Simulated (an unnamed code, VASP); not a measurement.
# C: VASP beside the unnamed code, part 2 of 2

Wanted: the spread between two codes on one cell, functional and k mesh. Of the first pair: The structure shown is the start of the unnamed-code relaxation below; VASP solves that cell, so the two are compared at the walk's first step.

VASP 6.6.1 and the unnamed code.

So far: The starting structure; the unnamed code: relaxation, PBEsol; VASP: single point, PBEsol, start cell, pair 1.

### Step 3. VASP: single point, PBEsol, start cell, pair 1 (continued)

Level of this step: PBEsol; plane waves and PAW (C) (VASP).

Numbers of over 12 decimals in the logs are rounded to 6 here.

From OUTCAR (step 3):

```text
ion  position               nearest neighbor table
   1  0.333  0.665  0.420-   2 1.43   2 1.47   2 1.47
   2  0.667  0.335  0.420-   1 1.43   1 1.47   1 1.47

  LATTYP: Found a base centered orthorhombic cell.
 ALAT       =     2.5815814110
 B/A-ratio  =     1.6495721977
 C/A-ratio  =     9.2191553203

 Subroutine GETGRP returns: Found  8 space group operations
 (whereof  4 operations were pure point group operations)

The static configuration has the point symmetry C_2v.
 The point group associated with its full space group is D_2h.

 Found    157 irreducible k-points:

   k-points           NKPTS =    157   k-points in BZ     NKDIM =    157   number of bands    NBANDS=     10

   dimension x,y,z NGX =    20 NGY =   20 NGZ =  180
   dimension x,y,z NGXF=    40 NGYF=   40 NGZF=  360

   ENCUT  =  520.0 eV  38.22 Ry    6.18 a.u.   4.80  4.63 44.25*2*pi/ulx,y,z

   NELECT =       8.0000    total number of electrons

 k-points in reciprocal lattice and weights: Automatic mesh
   0.00000000  0.00000000  0.00000000       0.002
   0.04166667 -0.00000000  0.00000000       0.007
   0.08333333  0.00000000  0.00000000       0.007
   0.12500000  0.00000000  0.00000000       0.007
   0.16666667  0.00000000  0.00000000       0.007
   0.20833333  0.00000000  0.00000000       0.007
   0.25000000  0.00000000  0.00000000       0.007
   0.29166667  0.00000000  0.00000000       0.007
   0.33333333  0.00000000  0.00000000       0.007
[...]
0.08333333  0.45833333  0.00000000       0.003
   0.00000000  0.50000000  0.00000000       0.002

 dipolmoment           0.000000      0.000000      0.000000 electrons x Angstroem

 average (electrostatic) potential at core
       1 -58.8652       2 -58.8652

 E-fermi :  -3.3978

 k-point     1 :       0.0000    0.0000    0.0000
  band No.  band energies     occupation
      1     -22.2481      2.00000
      2     -10.4935      2.00000
      3      -6.4379      2.00000
      4      -6.1432      2.00000
      5       0.3268     -0.00000
      6       1.0878      0.00000
      7       1.3171      0.00000
      8       1.9207      0.00000
      9       2.2608      0.00000
    ...

 k-point     2 :       0.0417   -0.0000    0.0000
  band No.  band energies     occupation
      1     -22.2095      2.00000
      2     -10.4480      2.00000
      3      -6.5845      2.00000
      4      -6.2472      2.00000
      5       0.3786     -0.00000
      6       1.1406      0.00000
      7       1.3706      0.00000
      8       1.9738      0.00000
      9       2.3138      0.00000
    ...

 k-point     3 :       0.0833    0.0000    0.0000
  band No.  band energies     occupation
      1     -22.0940      2.00000
      2     -10.3118      2.00000
      3      -7.0413      2.00000
      4      -6.4960      2.00000
      5       0.5343     -0.00000
      6       1.2991      0.00000
      7       1.5310      0.00000
      8       2.1330      0.00000
      9       2.4728      0.00000
    ...

  Total       -5.2113264     -0.8146391     -0.0096964      0.0000000      0.0000000      0.0000000
  in kB      -63.8217812     -9.9766772     -0.1187491      0.0000000      0.0000000      0.0000000
  external PRESSURE =     -24.6390692 kB  Pullay stress =       0.0000000 kB

  energy-cutoff  :      520.00
  volume of cell :      130.82
      direct lattice vectors                 reciprocal lattice vectors
     2.581581411  0.000000000  0.000000000     0.387359467  0.234824197  0.000000000
    -1.290790706  2.129252461  0.000000000     0.000000000  0.469648395  0.000000000
     0.000000000  0.000000000 23.800000000     0.000000000  0.000000000  0.042016807

 POSITION                                       TOTAL-FORCE (eV/Angst)
 -----------------------------------------------------------------------------------
      0.00000      1.41628     10.00000         0.000000     -0.071816      0.000000
      1.29079      0.71297     10.00000         0.000000      0.071816      0.000000
 -----------------------------------------------------------------------------------
    total drift:                               -0.000053     -0.000100      0.000024

  FREE ENERGIE OF THE ION-ELECTRON SYSTEM (eV)
  ---------------------------------------------------
  free  energy   TOTEN  =       -19.1576660422 eV

  energy  without entropy=      -19.1578350088  energy(sigma->0) =      -19.15772236

 vacuum level on the upper side and lower side of the slab         1.238         1.238

 total charge
# of ion       s       p       d       tot
------------------------------------------
    1        0.843   1.720   0.000   2.563
    2        0.843   1.720   0.000   2.563
--------------------------------------------------
tot          1.687   3.440   0.000   5.126

[... 3 further parts left out ...]
```

The run ends at a pressure of -2.46 GPa, with forces up to 0.072 eV/Å.

### Step 4. Comparison

Known differences besides the potentials themselves: the unnamed code cuts the interaction across the vacuum, VASP repeats the sheet with a dipole correction (LDIPOL); the cutoff is 420 eV in the unnamed code and 520 eV in VASP; the unnamed code makes its cores anew for this functional, VASP keeps those of its PBE data sets. Total energies have different zeros and are not compared.

Forces (eV/Å; atoms numbered as in POSCAR):

```csv
atom,"unnamed code x, y, z","VASP x, y, z"
C1,"0.000, -0.053, 0.000","0.000, -0.072, 0.000"
C2,"0.000, 0.053, 0.000","0.000, 0.072, 0.000"
```

The forces differ by 11 meV/Å r.m.s., which is 26.1 % of the r.m.s. force of 0.041 eV/Å (both taken over all components). Where the cell holds vacuum, a pressure given here is an average over it and none of the material.

### Step 5. The unnamed code: relaxation, PBEsol

This run makes the geometry at which the two programs are then compared.

The structure compared here is the end of the unnamed-code relaxation.

This is the run of step 2 again, met here at its other cell.

### Step 6. VASP: single point, PBEsol, relaxed atoms in a fixed cell, pair 2

The same cell, functional, mesh and smearing now go to VASP, with its own data sets.

Input file INCAR:

```
SYSTEM = C
PREC = Accurate
ENCUT = 520
EDIFF = 1E-06
NELM = 120
ISMEAR = 1
SIGMA = 0.2
LREAL = .FALSE.
ALGO = Normal
GGA = PS
NBANDS = 10
LORBIT = 11
LWAVE = .FALSE.
LCHARG = .FALSE.
ISIF = 2
LDIPOL = .TRUE.
IDIPOL = 3
DIPOL = 0.5 0.5 0.42
LVHAR = .TRUE.
LASPH = .TRUE.
GGA_COMPAT = .FALSE.
EFERMI = MIDGAP
NELMDL = -8
```

Input file POSCAR:

```
C
1.0
    2.5815814110      0.0000000000      0.0000000000
   -1.2907907055      2.1292524609      0.0000000000
    0.0000000000      0.0000000000     23.8000000000
C
2
Direct
    0.3324501798      0.6649003596      0.4201680672
    0.6675498202      0.3350996404      0.4201680672
```

Input file KPOINTS:

```
Automatic mesh
0
Gamma
24 24 1
0 0 0
```

The projector-augmented-wave data sets are C (PBE family, release 64).

Run with:

```console
$ mpirun -np 1 vasp_std
```

The log of the run:

```text
[banner, memory and clock lines left out]
running    1 mpi-ranks, on    1 nodes
[...]
[... a notice as in an earlier step ...]

 LDA part: xc-table for (Slater+PW92), standard interpolation
 POSCAR, INCAR and KPOINTS ok, starting setup
[...]
entering main loop
       N       E                     dE             d eps       ncg     rms          rms(c)
DAV:   1     0.564531127229E+02    0.56453E+02   -0.31649E+03  3188   0.566E+02
DAV:   2    -0.149081134742E+02   -0.71361E+02   -0.59735E+02  4540   0.114E+02
DAV:   3    -0.201318213967E+02   -0.52237E+01   -0.51783E+01  4488   0.441E+01
DAV:   4    -0.201860679381E+02   -0.54247E-01   -0.54235E-01  5014   0.489E+00
[...]
DAV:  21    -0.191577143048E+02   -0.12118E-05   -0.72767E-09  4286   0.492E-04    0.173E-04
DAV:  22    -0.191577162365E+02   -0.19317E-05   -0.20755E-08  3438   0.565E-04    0.150E-04
DAV:  23    -0.191577163561E+02   -0.11954E-06   -0.56414E-10  4094   0.130E-04
   1 F= -.19157716E+02 E0= -.19157773E+02  d E =0.169884E-03
```

OUTCAR, selected parts (step 6):

```text
  Total       -5.2051314     -0.8309166     -0.0096939      0.0000000      0.0000000      0.0000000
  in kB      -63.7459125    -10.1760231     -0.1187182      0.0000000      0.0000000      0.0000000
  external PRESSURE =     -24.6802179 kB  Pullay stress =       0.0000000 kB

 POSITION                                       TOTAL-FORCE (eV/Angst)
 -----------------------------------------------------------------------------------
      0.00000      1.41574     10.00000         0.000000     -0.017913      0.000000
      1.29079      0.71351     10.00000         0.000000      0.017913      0.000000
 -----------------------------------------------------------------------------------
    total drift:                                0.000000      0.000000     -0.000007

  FREE ENERGIE OF THE ION-ELECTRON SYSTEM (eV)
  ---------------------------------------------------
  free  energy   TOTEN  =       -19.1577163561 eV

  energy  without entropy=      -19.1578862397  energy(sigma->0) =      -19.15777298

[... 2 parts as in an earlier step ...]

[... 1 further part left out ...]
[key lines of the parts left out:]
E-fermi :  -3.3858
```

The run ends at a pressure of -2.47 GPa, with forces up to 0.018 eV/Å.

### Step 7. Side by side

Compared:

| quantity | unnamed code | VASP | difference |
| --- | --- | --- | --- |
| gap on the k mesh (eV) | 0.522 | 0.523 | -0.001 |

The largest component of a force difference here is 18 meV/Å. A gap on the mesh is an upper bound, since the band edges may lie between its points. Where the cell holds vacuum, a pressure given here is an average over it and none of the material.

### Step 8. Outcome

| Quantity | Value |
| --- | --- |
| r.m.s. force difference (single point, PBEsol, start cell, pair 1) | 11 meV/Å |
| difference in gap on the k mesh (single point, PBEsol, relaxed atoms in a fixed cell, pair 2) | -0.0015 eV |
| r.m.s. force difference (single point, PBEsol, relaxed atoms in a fixed cell, pair 2) | 10 meV/Å |

What this shows: The r.m.s. force difference is 11 meV/Å (single point, PBEsol, start cell, pair 1), within the 12 meV/Å picked in this series as the mark of a large difference. Such differences can come from data sets, numerical settings and the points named under the comparisons, not from the functional's error against experiment.

[Lines on the potential files, build, host, timing and source positions are cut from VASP's logs without a mark.]

[Logs are printed without paths, hosts, clocks, repeated set-up lines and the standing remarks that a program may print on its own settings, such as how far it seeks lower states.]

[Hosts, paths, dates, database ids (printed as entryN), source tags and the programs' standing remarks are cut or masked in the printed files.]

[VASP runs that did not converge can be left out without a line of their own.]
